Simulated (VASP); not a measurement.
# ZnCu2SnS4: formation energy of a point defect

Wanted: what a point defect costs in ZnCu2SnS4 and how the lattice relaxes round it. The start is a cell from a database of measured crystal structures.

Method: r2SCAN, no spin polarisation; plane waves and PAW (Sn, Zn, Cu, S), in the first sound run; inputs show where later runs differ, in VASP 6.6.1.

## 1. The host crystal

Symmetry: I-4, No. 82, tetragonal system. Conventional cell: a = 5.434 Å, b = 5.434 Å, c = 10.850 Å, α = 90.00°, β = 90.00°, γ = 90.00°. Sn has 4 S at 2.41 Å nearest. Nearest to Zn lie 4 S at 2.33 Å. Nearest to Cu lie 4 S at 2.33 Å. Nearest to S lie 1 Zn at 2.33 Å and 2 Cu at 2.33 Å and 1 Sn at 2.41 Å. Farther neighbours and most contacts between anions are not listed.

As a file:

```xyz
8
Lattice="-2.7171 2.7171 5.4248 2.7171 -2.7171 5.4248 2.7171 2.7171 -5.4248" Properties=species:S:1:pos:R:3 pbc="T T T"
Sn    0.0000    0.0000    5.4248
Zn    2.7171    0.0000    2.7124
Cu    0.0000    2.7171    2.7124
Cu    0.0000    0.0000    0.0000
S     1.3944    1.3922    4.0338
S    -1.3922    1.3944    6.8158
S     1.3227    1.3249   -1.3910
S     4.1093    1.3227    1.3910
```

## 2. Relaxing the host crystal

Cell and atoms are relaxed first, so that later runs start from this functional's own cell.

INCAR reads:

```
SYSTEM = ZnCu2SnS4
PREC = Accurate
ENCUT = 400
EDIFF = 1E-06
NELM = 120
ISMEAR = 0
SIGMA = 0.05
LREAL = .FALSE.
ALGO = Normal
METAGGA = R2SCAN
LASPH = .TRUE.
NBANDS = 39
LORBIT = 11
LWAVE = .FALSE.
LCHARG = .FALSE.
KPAR = 4
IBRION = 2
NSW = 40
ISIF = 3
EDIFFG = -0.02
POTIM = 0.4
```

POSCAR reads:

```
ZnCu2SnS4
1.0
   -2.7171000000      2.7171000000      5.4248000000
    2.7171000000     -2.7171000000      5.4248000000
    2.7171000000      2.7171000000     -5.4248000000
Sn Zn Cu S
1 1 2 4
Direct
    0.5000000000      0.5000000000      0.0000000000
    0.2500000000      0.7500000000      0.5000000000
    0.7500000000      0.2500000000      0.5000000000
    0.0000000000      0.0000000000      0.0000000000
    0.6279900000      0.6283900000      0.5128000000
    0.8848100000      0.3720100000      0.0004000000
    0.1155900000      0.1151900000      0.4872000000
    0.3716100000      0.8844100000      0.9996000000
```

KPOINTS reads:

```
Automatic mesh
0
Gamma
5 5 5
0 0 0
```

PAW data sets: Sn, Zn, Cu and S (PBE family, release 64).

Run with:

```
> mpirun -np 4 vasp_std
```

Log:

```text
[banner, memory and clock lines left out]
running    4 mpi-ranks, on    1 nodes
 distrk:  each k-point on    1 cores,    4 groups
 distr:  one band on    1 cores,    1 groups

 POSCAR found type information on POSCAR SnZnCuS
 POSCAR found :  4 types and       8 ions
|                                                                             |
|               ----> ADVICE to this user running VASP <----                  |
|                                                                             |
|     You enforced a specific xc type in the INCAR file but a different       |
|     [... a line on the potential file left out ...]
|     I HOPE YOU KNOW WHAT YOU ARE DOING!                                     |
|                                                                             |

 LDA part: xc-table for (None), standard interpolation
 POSCAR, INCAR and KPOINTS ok, starting setup
 FFT: planning ... GRIDC
 FFT: planning ... GRID_SOFT
 FFT: planning ... GRID
 WAVECAR not read
 entering main loop
       N       E                     dE             d eps       ncg     rms          rms(c)
DAV:   1     0.437394051526E+03    0.43739E+03   -0.23459E+04  1638   0.150E+03
DAV:   2    -0.321430084347E+02   -0.46954E+03   -0.44948E+03  1652   0.374E+02
DAV:   3    -0.100111121074E+03   -0.67968E+02   -0.66340E+02  2212   0.158E+02
DAV:   4    -0.104492859212E+03   -0.43817E+01   -0.43490E+01  2421   0.402E+01
DAV:   5    -0.104636635361E+03   -0.14378E+00   -0.14367E+00  2273   0.680E+00    0.166E+01
DAV:   6    -0.938744828993E+02    0.10762E+02   -0.41799E+01  2238   0.114E+02    0.139E+01
DAV:   7    -0.917924834988E+02    0.20820E+01   -0.95873E+00  2268   0.843E+01    0.950E+00
DAV:   8    -0.920825119773E+02   -0.29003E+00   -0.45134E+00  2516   0.338E+01    0.458E+00
DAV:   9    -0.919168420816E+02    0.16567E+00   -0.13206E+00  2309   0.223E+01    0.665E-01
DAV:  10    -0.919238318182E+02   -0.69897E-02   -0.73681E-02  2572   0.438E+00    0.272E-01
DAV:  11    -0.919246897870E+02   -0.85797E-03   -0.12465E-02  2437   0.253E+00    0.210E-01
DAV:  12    -0.919247223280E+02   -0.32541E-04   -0.27898E-03  2558   0.168E+00    0.930E-02
DAV:  13    -0.919248819066E+02   -0.15958E-03   -0.81855E-04  2517   0.409E-01    0.711E-02
DAV:  14    -0.919248604204E+02    0.21486E-04   -0.21159E-04  2613   0.267E-01    0.329E-02
DAV:  15    -0.919248677517E+02   -0.73312E-05   -0.81229E-05  2604   0.123E-01    0.913E-03
DAV:  16    -0.919248694198E+02   -0.16681E-05   -0.93632E-06  2128   0.295E-02    0.555E-03
DAV:  17    -0.919248693775E+02    0.42317E-07   -0.96797E-07  1265   0.136E-02
   1 F= -.91924869E+02 E0= -.91924869E+02  d E =-.919249E+02
 curvature:   0.00 expect dE= 0.000E+00 dE for cont linesearch  0.000E+00
 trial: gam= 0.00000 g(F)=  0.314E-01 g(S)=  0.193E-02 ort = 0.000E+00 (trialstep = 0.100E+01)
 search vector abs. value=  0.333E-01
 bond charge predicted
       N       E                     dE             d eps       ncg     rms          rms(c)
DAV:   1    -0.919671710994E+02   -0.42302E-01   -0.16584E+00  2225   0.101E+01    0.149E+00
DAV:   2    -0.919652641019E+02    0.19070E-02   -0.39770E-01  2372   0.114E+01    0.780E-01
DAV:   3    -0.919528123089E+02    0.12452E-01   -0.94079E-02  2261   0.677E+00    0.345E-01
DAV:   4    -0.919523042463E+02    0.50806E-03   -0.71052E-03  2006   0.595E-01    0.220E-01
DAV:   5    -0.919520049109E+02    0.29934E-03   -0.13628E-03  2812   0.626E-01    0.989E-02
DAV:   6    -0.919519548253E+02    0.50086E-04   -0.22160E-04  2429   0.200E-01    0.468E-02
DAV:   7    -0.919519333811E+02    0.21444E-04   -0.63118E-05  2511   0.161E-01    0.247E-02
DAV:   8    -0.919519307313E+02    0.26498E-05   -0.14075E-05  2335   0.129E-01    0.181E-02
DAV:   9    -0.919519302424E+02    0.48888E-06   -0.10838E-06  1205   0.213E-02
   2 F= -.91951930E+02 E0= -.91951930E+02  d E =-.270609E-01
[...]
3 F= -.91967845E+02 E0= -.91967845E+02  d E =-.429760E-01
[...]
4 F= -.91967896E+02 E0= -.91967896E+02  d E =-.430262E-01
[...]
5 F= -.91967893E+02 E0= -.91967893E+02  d E =-.430237E-01
[...]
6 F= -.91968306E+02 E0= -.91968306E+02  d E =-.413293E-03
 trial-energy change:   -0.000413  1 .order   -0.000487   -0.000679   -0.000295
 step:   2.3080(harm=  2.3080)  dis= 0.00356  next Energy=   -91.968494 (dE=-0.601E-03)
 bond charge predicted
       N       E                     dE             d eps       ncg     rms          rms(c)
DAV:   1    -0.919681856995E+02    0.12095E-03   -0.20327E-02  1638   0.658E-01    0.918E-02
DAV:   2    -0.919684116340E+02   -0.22593E-03   -0.27003E-03  2468   0.413E-01    0.357E-02
DAV:   3    -0.919683958640E+02    0.15770E-04   -0.19773E-04  2574   0.258E-01    0.291E-02
DAV:   4    -0.919683830181E+02    0.12846E-04   -0.24432E-05  2532   0.100E-01    0.181E-02
DAV:   5    -0.919683710617E+02    0.11956E-04   -0.12574E-05  2526   0.708E-02    0.710E-03
DAV:   6    -0.919683697184E+02    0.13434E-05   -0.47464E-06  1736   0.684E-02    0.331E-03
DAV:   7    -0.919683679800E+02    0.17383E-05   -0.54368E-07  1141   0.204E-02    0.202E-03
DAV:   8    -0.919683677576E+02    0.22242E-06   -0.41104E-07  1057   0.599E-03
   7 F= -.91968368E+02 E0= -.91968368E+02  d E =-.474707E-03
 curvature:  -1.15 expect dE=-0.106E-03 dE for cont linesearch -0.534E-07
 trial: gam= 0.16250 g(F)=  0.199E-04 g(S)=  0.724E-04 ort = 0.491E-05 (trialstep = 0.151E+01)
 search vector abs. value=  0.108E-03
 reached required accuracy - stopping structural energy minimisation
```

The job ended after 6.3 min (4 MPI ranks of Intel Xeon 6975P-C (Granite Rapids), shared host; peak memory 1.7 GiB; 25 min of CPU time).

Lines that name or quote the potential files are left out of all logs, and their timing lines are given in words.

OUTCAR, selected parts (step 2):

```text
ion  position               nearest neighbor table
   1  0.500  0.500  0.000-   5 2.41   6 2.41   7 2.41   8 2.41
   2  0.250  0.750  0.500-   5 2.33   6 2.33   7 2.33   8 2.33
   3  0.750  0.250  0.500-   6 2.33   7 2.33   8 2.33   5 2.33
   4  0.000  0.000  0.000-   8 2.33   5 2.33   7 2.33   6 2.33
   5  0.628  0.628  0.513-   2 2.33   4 2.33   3 2.33   1 2.41
   6  0.885  0.372  0.000-   2 2.33   4 2.33   3 2.33   1 2.41
   7  0.116  0.115  0.487-   2 2.33   4 2.33   3 2.33   1 2.41
   8  0.372  0.884  1.000-   2 2.33   4 2.33   3 2.33   1 2.41

  LATTYP: Found a body centered tetragonal cell.
 ALAT       =     5.4342000000
 C/A-ratio  =     1.9965404291

 Subroutine GETGRP returns: Found  4 space group operations
 (whereof  4 operations were pure point group operations)

The static configuration has the point symmetry S_4 .

 Found     21 irreducible k-points:

   k-points           NKPTS =     21   k-points in BZ     NKDIM =     21   number of bands    NBANDS=     39

   dimension x,y,z NGX =    48 NGY =   48 NGZ =   48
   dimension x,y,z NGXF=    96 NGYF=   96 NGZF=   96

   ENCUT  =  400.0 eV  29.40 Ry    5.42 a.u.  10.84 10.84 10.84*2*pi/ulx,y,z

   NELECT =      62.0000    total number of electrons

 k-points in reciprocal lattice and weights: Automatic mesh
   0.00000000  0.00000000  0.00000000       0.008
   0.20000000  0.00000000  0.00000000       0.064
   0.40000000 -0.00000000  0.00000000       0.064
   0.20000000  0.20000000  0.00000000       0.064
   0.40000000  0.20000000  0.00000000       0.064
  -0.40000000 -0.20000000 -0.40000000       0.064
  -0.40000000  0.20000000 -0.00000000       0.064
   0.40000000 -0.20000000 -0.20000000       0.064
  -0.20000000  0.20000000  0.00000000       0.032
[...]
-0.40000000  0.40000000  0.40000000       0.032
  -0.40000000 -0.40000000  0.40000000       0.016

 average (electrostatic) potential at core
       1 -49.5500       2 -40.4201       3 -71.3379       4 -71.3535       5 -90.5070
       6 -90.5070       7 -90.5070       8 -90.5070

 E-fermi :   4.6704

 k-point     1 :       0.0000    0.0000    0.0000
  band No.  band energies     occupation
    ...
     27       2.8013      2.00000
     28       2.9787      2.00000
     29       4.3836      2.00000
     30       4.3837      2.00000
     31       4.4554      2.00000
     32       4.9631      0.00000
     33       6.6003      0.00000
     34       7.5346      0.00000
     35       8.4233      0.00000
     36       8.4233      0.00000
    ...

 k-point     2 :       0.2000    0.0000    0.0000
  band No.  band energies     occupation
    ...
     27       2.9554      2.00000
     28       3.0693      2.00000
     29       3.7238      2.00000
     30       4.0746      2.00000
     31       4.3023      2.00000
     32       5.7290      0.00000
     33       7.1874      0.00000
     34       7.8001      0.00000
     35       8.1428      0.00000
     36       8.2902      0.00000
    ...

 k-point     3 :       0.4000   -0.0000    0.0000
  band No.  band energies     occupation
    ...
     27       3.0854      2.00000
     28       3.2060      2.00000
     29       3.3939      2.00000
     30       3.5353      2.00000
     31       4.0157      2.00000
     32       6.2411      0.00000
     33       7.8148      0.00000
     34       7.9175      0.00000
     35       8.5089      0.00000
     36       8.9302      0.00000
    ...

  Total        0.0410264      0.0410264      0.1079319      0.0000077     -0.0000000     -0.0000000
  in kB        0.4159178      0.4159178      1.0941934      0.0000778     -0.0000000     -0.0000000
  external PRESSURE =       0.6420097 kB  Pullay stress =       0.0000000 kB

  energy-cutoff  :      400.00
  volume of cell :      158.04
      direct lattice vectors                 reciprocal lattice vectors
    -2.705359191  2.705360288  5.398289921     0.000000037  0.184818304  0.092621924
     2.705359191 -2.705360288  5.398289921     0.184818304 -0.000000037  0.092621924
     2.705360288  2.705359191 -5.398289921     0.184818342  0.184818267  0.000000000

 POSITION                                       TOTAL-FORCE (eV/Angst)
 -----------------------------------------------------------------------------------
      0.00000      0.00000      5.39829        -0.000000     -0.000000      0.000000
      2.70536     -0.00000      2.69914        -0.000000     -0.000000      0.000000
      0.00000      2.70536      2.69914        -0.000000     -0.000000      0.000000
      0.00000      0.00000     -0.00000        -0.000000     -0.000000      0.000000
      1.39514      1.42926      4.00419         0.002379      0.009798     -0.005205
      1.27610      4.10050      1.39410        -0.009798      0.002379      0.005205
      1.31022      1.27610     -1.39410        -0.002379     -0.009798     -0.005205
      1.42926     -1.39514      6.79239         0.009798     -0.002379      0.005205
 -----------------------------------------------------------------------------------
    total drift:                               -0.000293     -0.000291      0.000385

  FREE ENERGIE OF THE ION-ELECTRON SYSTEM (eV)
  ---------------------------------------------------
  free  energy   TOTEN  =       -91.9683677576 eV

  energy  without entropy=      -91.9683677576  energy(sigma->0) =      -91.96836776

 reached required accuracy - stopping structural energy minimisation

 total charge
# of ion       s       p       d       tot
------------------------------------------
    1        1.280   1.619   0.339   3.237
    2        0.511   0.477   9.815  10.804
    3        0.369   0.393   9.288  10.050
    4        0.368   0.390   9.287  10.045
    5        1.316   2.412   0.000   3.728
    6        1.316   2.412   0.000   3.728
    7        1.316   2.412   0.000   3.728
    8        1.316   2.412   0.000   3.728
--------------------------------------------------
tot          7.791  12.528  28.730  49.048

[... 3 further parts left out ...]
```

CONTCAR:

```
ZnCu2SnS4
   1.00000000000000
    -2.7053591914460746    2.7053602878456129    5.3982899205311075
     2.7053591914460746   -2.7053602878456129    5.3982899205311075
     2.7053602878456129    2.7053591914460746   -5.3982899205311075
  Sn              Zn              Cu              S
     1     1     2     4
Direct
     0.5000000000000000    0.5000000000000000    0.0000000000000000
     0.2500000000000000    0.7500000000000000    0.5000000000000000
     0.7500000000000000    0.2500000000000000    0.5000000000000000
     0.0000000000000000    0.0000000000000000    0.0000000000000000
     0.6350290922006365    0.6287241199370577    0.5220009479960792
     0.8869718557954428    0.3649709077993636    0.9936950277364142
     0.1067231719409715    0.1130281442045574    0.4779990520039208
     0.3712758800629424    0.8932768280590284    0.0063049722635859
```

This run has no spin polarisation, so a moment on Cu, if there is one, isn't seen. The gap is read on the k-mesh alone, so it is an upper bound where the band edges lie off the mesh. The PAW data sets were made with PBE, which is usual practice but a small mismatch for other functionals. The data set Sn keeps the semicore shell frozen, which is cheaper and a little less accurate. The run keeps the 4 symmetry operations of its start, so it cannot find a distortion of lower symmetry.

Step by step:

```
step  energy less that of the first step (eV)  largest force (eV/Å)  pressure (GPa)  volume (Å³)
   1                                   0.0000                0.4511           -0.36       160.20
   2                                  -0.0271                0.2762           -0.30       159.36
   3                                  -0.0430                0.0592            0.01       158.00
   4                                  -0.0430                0.0571            0.04       158.05
   5                                  -0.0430                0.0573           -0.01       158.09
   6                                  -0.0434                0.0260            0.05       158.06
   7                                  -0.0435                0.0113            0.06       158.04
```

```
conventional cell, symmetrised  before   after  change
                         a (Å)   5.434   5.411  -0.4 %
                         b (Å)   5.434   5.411  -0.4 %
                         c (Å)  10.850  10.797  -0.5 %
              volume (Å³/atom)   20.02   19.75  -1.3 %
```

The atoms that moved most (Å, as changes of fractional coordinates times the final cell):

```
atom      dx      dy      dz  length
  S7  -0.007  -0.043  -0.010   0.045
  S5   0.007   0.043  -0.010   0.045
  S8   0.043  -0.007   0.010   0.045
  S6  -0.043   0.007   0.010   0.045
```

Final coordinates:

```
Sn Zn Cu S
1.0
    -2.70536    2.70536    5.39829
     2.70536   -2.70536    5.39829
     2.70536    2.70536   -5.39829
Sn Zn Cu S
1 1 2 4
Direct
  0.50000 0.50000 0.00000
  0.25000 0.75000 0.50000
  0.75000 0.25000 0.50000
  0.00000 0.00000 0.00000
  0.63503 0.62872 0.52200
  0.88697 0.36497 0.99370
  0.10672 0.11303 0.47800
  0.37128 0.89328 0.00630
```

This step gave:

| Quantity | Value |
| --- | --- |
| electronic cycles | 63 |
| electrons | 62 |
| free energy (TOTEN) | -91.9684 eV |
| Fermi energy | 4.670 eV |
| labelled metallic, from the levels on this mesh | no |
| gap on the k-mesh | 0.5077 eV |
| least direct gap on the k-mesh | 0.5077 eV |

The run ended after 7 ionic steps, 0.043 eV below its first step, once forces and stress met EDIFFG = -0.02.

(Continued in part 2 of 6.)

[Lines on the potential files, build, host, timing and source positions are cut from VASP's logs without a mark.]

[Logs are printed without paths, hosts, clocks, repeated set-up lines and the standing remarks that a program may print on its own settings, such as how far it seeks lower states.]

[Hosts, paths, dates, database ids (printed as entryN), source tags and the programs' standing remarks are cut or masked in the printed files.]

[In band tables of VASP the shares of atoms and orbitals are scaled to a sum of 1 inside the atoms' spheres.]

[Runs that stopped without an error message from VASP are left out.]
